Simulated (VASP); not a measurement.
# AlNH₂ClF: harmonic vibrations of a molecule

AlNH₂ClF, molecule in box, 6 atoms in the cell. PBE, harmonic vibrations; PAW potentials N, Al, F, Cl, H (PBE set).

## Input

INCAR.step1:
```
SYSTEM = AlH2NClF
ALGO = Normal
EDIFF = 1E-8
EDIFFG = -0.002
ENCUT = 400
IBRION = 2
ISIF = 2
ISMEAR = 0
ISYM = 0
LASPH = .TRUE.
LCHARG = .FALSE.
LREAL = .FALSE.
LWAVE = .FALSE.
NELM = 100
NSW = 60
POTIM = 0.5
PREC = Accurate
SIGMA = 0.01
```

INCAR.step2, as INCAR.step1 but for:
```
- EDIFFG = -0.002
- IBRION = 2
- ISIF = 2
- NSW = 60
- POTIM = 0.5
+ IBRION = 5
+ NFREE = 2
+ NSW = 1
+ POTIM = 0.015
```

KPOINTS:
```
k-points
0
Gamma
  1 1 1
```

POSCAR.step1:
```
AlH2NClF
1.0
   11.0000000000      0.0000000000      0.0000000000
    0.0000000000     13.0000000000      0.0000000000
    0.0000000000      0.0000000000     12.0000000000
N Al F Cl H
1 1 1 1 2
Direct
    0.4729409100      0.5921192300      0.4999541700
    0.4970136400      0.4596807700      0.5097958300
    0.5778590900      0.4130346200      0.6130291700
    0.4248681800      0.3588884600      0.3926375000
    0.5055409100      0.6443423100      0.5541708300
    0.4245045500      0.6262269200      0.4391958300
```

Commands (each step's output is kept before the next begins):
```
cat potpaw_PBE.64/N/POTCAR potpaw_PBE.64/Al/POTCAR potpaw_PBE.64/F/POTCAR potpaw_PBE.64/Cl/POTCAR potpaw_PBE.64/H/POTCAR > POTCAR
cp INCAR.step1 INCAR
cp POSCAR.step1 POSCAR
mpirun -np 4 vasp_gam > vasp.out
cp CONTCAR POSCAR
cp INCAR.step2 INCAR
mpirun -np 4 vasp_gam > vasp.out
```

## Result

- Vibrations (cm⁻¹; a negative value is imaginary): 3602, 3514, 1513, 893, 791, 659, 476, 360, 347, 237, 204, 168
- Zero-point energy (eV): 0.791
- Translations and rotations, which should read zero (cm⁻¹): -11, -8, -3, 5, 9, 14
- Vibrational entropy at 298 K (meV/K): 0.439
- Displaced cells: 36
- Ionic steps, all stages: 84
- Electronic steps, all stages: 1158

VASP 6.6.1 took 1796 s on 4 cores (AMD EPYC 7R13 (Zen 3)), a shared host.
